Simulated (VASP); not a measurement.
Input of a VASP 6.6.1 run:

The input INCAR:

```
PREC = Accurate
ENCUT = 520
EDIFF = 1E-6
ISMEAR = 0
SIGMA = 0.05
LREAL = F
LASPH = T
NELM = 100
ALGO = Fast
ISIF = 2
LWAVE = F
LCHARG = F
LMAXMIX = 4
LDAU = T
LDAUTYPE = 2
LDAUL = 2 -1
LDAUU = 6 0
LDAUJ = 0 0
LDAUPRINT = 1
GGA = CA
NBANDS = 14
```

KPOINTS

```
Automatic mesh
0
Gamma
  6 6 6
```

The input POSCAR:

```
CoS
1.0
    3.1097975700      0.0000000000      0.0000000000
    0.0000000000      3.1097975700      0.0000000000
    0.0000000000      0.0000000000      3.1097975700
Co S
1 1
Direct
    0.0000000000      0.0000000000      0.0000000000
    0.5000000000      0.5000000000      0.5000000000
```

Potentials or basis: VASP PAW LDA potentials, release 64 (Co, S).

Run with:

```sh
$ cat potpaw_LDA.64/Co/POTCAR potpaw_LDA.64/S/POTCAR > POTCAR
$ mpirun -np 1 vasp_std > vasp.out
```

(1) What does it give for the pressure?

(2) What does it give for the band gap on the k mesh?

Results:

(1) -31.0 GPa.

(2) none (metal or under the smearing width).

Caveat: the pressure on the cell as given is tens of GPa; the run has no spin polarisation; U without spin polarisation on a metal has little footing.

Time and hardware: the LDA+U single point behind this (2 atoms in its input) took 5 s of wall time on one MPI rank of Intel Xeon 6975P-C (Granite Rapids). The host was shared with other jobs, which can slow a run.
